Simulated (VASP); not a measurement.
VASP runs on La2O3 (atoms displaced from the space group 164 structure) share one base input (PBE GGA, plane waves, VASP's PBE PAW potentials (set 64)) and change the settings named in each case.

POSCAR:
```
La2O3
1.0
  3.9307800000   0.0000000000   0.0000000000
 -1.9653900000   3.4041550000   0.0000000000
  0.0000000000   0.0000000000   6.1119500000
La O
2 3
Cart
  1.9580630261   1.1422574019   4.6275284796
 -0.0145320937   2.2338677858   1.5062900775
  1.9848473610   1.1438028883   2.1480509395
 -0.0009198025   2.2915137466   3.9520052059
  0.0033215091  -0.0031318226  -0.0099747024
```

### INCAR
```
EDIFF = 1E-6   # SCF stop (eV)
GGA = PE   # PBE
ISIF = 2   # forces and stress, cell fixed
LREAL = .FALSE.   # projection in real space or not
LASPH = .TRUE.
LWAVE = .FALSE.
LMAXMIX = 6
PREC = Accurate
ALGO = Normal   # blocked Davidson
NELM = 100   # most electronic steps
ISMEAR = -1
LCHARG = .FALSE.
SIGMA = 0.02   # width (eV)
SYSTEM = La2O3
ENCUT = 400
```

**KPOINTS**
```
Automatic mesh
0
Gamma
6 6 4
0 0 0
```

POTCAR, in this order: La O (PBE.64 set). Program: vasp_std.

| change | E(σ→0) (eV/atom) | pressure (GPa) | largest force (eV/Å) |
|---|---|---|---|
| base run | -8.3715 | -2.14 | 0.336 |
| GGA removed, POTCAR La O (LDA.64 set) | [?] | [?] | [?] |
| GGA_COMPAT = .FALSE., LNONCOLLINEAR = .TRUE., LSORBIT = .TRUE., MAGMOM = 0.0 0.0 0.0 0.0 0.0 0.0 0.0 0.0 0.0 0.0 0.0 0.0 0.0 0.0 0.0, program vasp_ncl | [?] | [?] | [?] |
| KPOINTS 3×3×2 Γ-centred mesh | -8.3719 | -2.17 | 0.340 |

Task: What belongs in the gaps?

Result: 
- GGA removed, POTCAR La O (LDA.64 set), E(σ→0) (eV/atom): -9.1720
- GGA removed, POTCAR La O (LDA.64 set), pressure (GPa): -10.02
- GGA removed, POTCAR La O (LDA.64 set), largest force (eV/Å): 0.391
- GGA_COMPAT = .FALSE., LNONCOLLINEAR = .TRUE., LSORBIT = .TRUE., MAGMOM = 0.0 0.0 0.0 0.0 0.0 0.0 0.0 0.0 0.0 0.0 0.0 0.0 0.0 0.0 0.0, program vasp_ncl, E(σ→0) (eV/atom): -8.4863
- GGA_COMPAT = .FALSE., LNONCOLLINEAR = .TRUE., LSORBIT = .TRUE., MAGMOM = 0.0 0.0 0.0 0.0 0.0 0.0 0.0 0.0 0.0 0.0 0.0 0.0 0.0 0.0 0.0, program vasp_ncl, pressure (GPa): -2.17
- GGA_COMPAT = .FALSE., LNONCOLLINEAR = .TRUE., LSORBIT = .TRUE., MAGMOM = 0.0 0.0 0.0 0.0 0.0 0.0 0.0 0.0 0.0 0.0 0.0 0.0 0.0 0.0 0.0, program vasp_ncl, largest force (eV/Å): 0.335

Energies of different potentials or functionals have different zeros.  At this cut-off the pressure may carry a Pulay error.

The structure comes from a computed database's La2O3 entry; how it stands against other phases isn't given here. The cell was not relaxed at this level, its atoms were moved at random.
